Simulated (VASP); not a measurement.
Input:

```xyz
2
Lattice="0.0000 2.6805 2.6024 2.6805 0.0000 2.6024 2.6805 2.6805 0.0000" Properties=species:S:1:pos:R:3 pbc="T T T"
Sr     0.0000     0.0000     0.0000
O      2.6805     2.6805     2.6024
```

Level of theory: PBE GGA, VASP's PBE PAW potentials (set 64) (plane waves; VASP). Settings: 600 eV cut-off, 8×8×8 Γ-centred mesh, Gaussian smearing of 0.050 eV, potentials Sr_sv O.

Estimate the energy per atom (σ→0), pressure.

| Item | Result |
|---|---|
| energy per atom (σ→0) | -6.011 eV/atom |
| pressure | -43.0 kbar |

The absolute energy has meaning only against runs of the same code, potentials and settings.

The compound is SrO in the rock salt structure. This cell was strained or had an atom moved on purpose.
